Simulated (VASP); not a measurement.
VASP runs on PdCl₂ (space group R-3) share one base input (LDA (Ceperley-Alder, Perdew-Zunger), plane waves, VASP's LDA PAW potentials (set 64)) and change the settings named in each case.

File POSCAR:
```
PdCl2
1
    6.6869030000     3.8606850000     3.0222160000
   -6.6869030000     3.8606850000     3.0222160000
    0.0000000000    -7.7213710000     3.0222160000
Pd Cl
6 12
Direct
  0.6799400000   0.9468400000   0.9134400000
  0.3200600000   0.0531600000   0.0865600000
  0.9134400000   0.6799400000   0.9468400000
  0.0865600000   0.3200600000   0.0531600000
  0.9468400000   0.9134400000   0.6799400000
  0.0531600000   0.0865600000   0.3200600000
  0.7362700000   0.0340300000   0.2314900000
  0.2637300000   0.9659700000   0.7685100000
  0.2314900000   0.7362700000   0.0340300000
  0.7685100000   0.2637300000   0.9659700000
  0.0340300000   0.2314900000   0.7362700000
  0.9659700000   0.7685100000   0.2637300000
  0.1366000000   0.4012600000   0.3682300000
  0.8634000000   0.5987400000   0.6317700000
  0.3682300000   0.1366000000   0.4012600000
  0.6317700000   0.8634000000   0.5987400000
  0.4012600000   0.3682300000   0.1366000000
  0.5987400000   0.6317700000   0.8634000000
```

**KPOINTS**
```
kpoints
0
Gamma
  3 3 3
0 0 0
```

**INCAR**
```
! general
SYSTEM =PdCl2
PREC   =Accurate
ENCUT  =300
LREAL  =Auto
LASPH  =.True.

! electronic loop
EDIFF  =1E-6
NELM   =100
ALGO   =Normal
LMAXMIX=4

! smearing
ISMEAR =0
SIGMA  =0.01

! ions
ISIF   =2

! output
LWAVE  =.False.
LCHARG =.False.
```

POTCAR, in this order: Pd Cl (LDA.64 set). Program: vasp_std.

```json
[
 {"change": "base run", "E(σ→0) (eV/atom)": "-4.0975", "pressure (GPa)": "-6.89", "gap on the mesh (eV)": "1.14"},
 {"change": "EDIFF = 1E-09, ENCUT = 420, KPOINTS 5×5×5 Γ-centred mesh", "E(σ→0) (eV/atom)": "[?]", "pressure (GPa)": "[?]", "gap on the mesh (eV)": "[?]"},
 {"change": "ENCUT = 150, KPOINTS 4×4×4 Γ-centred mesh", "E(σ→0) (eV/atom)": "-3.6241", "pressure (GPa)": "-106.24", "gap on the mesh (eV)": "1.15"},
 {"change": "ENCUT = 150, KPOINTS 8×8×8 Γ-centred mesh shifted by (0.5, 0.5, 0.5)", "E(σ→0) (eV/atom)": "-3.6275", "pressure (GPa)": "-106.18", "gap on the mesh (eV)": "1.18"},
 {"change": "ENCUT = 180", "E(σ→0) (eV/atom)": "-3.9948", "pressure (GPa)": "-46.46", "gap on the mesh (eV)": "1.18"}
]
```

Fill in the missing entries.

- EDIFF = 1E-09, ENCUT = 420, KPOINTS 5×5×5 Γ-centred mesh, E(σ→0) (eV/atom): -4.0965
- EDIFF = 1E-09, ENCUT = 420, KPOINTS 5×5×5 Γ-centred mesh, pressure (GPa): -6.62
- EDIFF = 1E-09, ENCUT = 420, KPOINTS 5×5×5 Γ-centred mesh, gap on the mesh (eV): 1.13

Energies of different potentials or functionals have different zeros. At 150 and 180 eV the stress carries a large Pulay error, which would pull relaxed volumes low; from 300 to 420 eV the pressure hardly changes.

The structure comes from a computed database's PdCl2 entry; how it stands against other phases isn't given here. The cell was not relaxed at this level, and it may have been scaled.
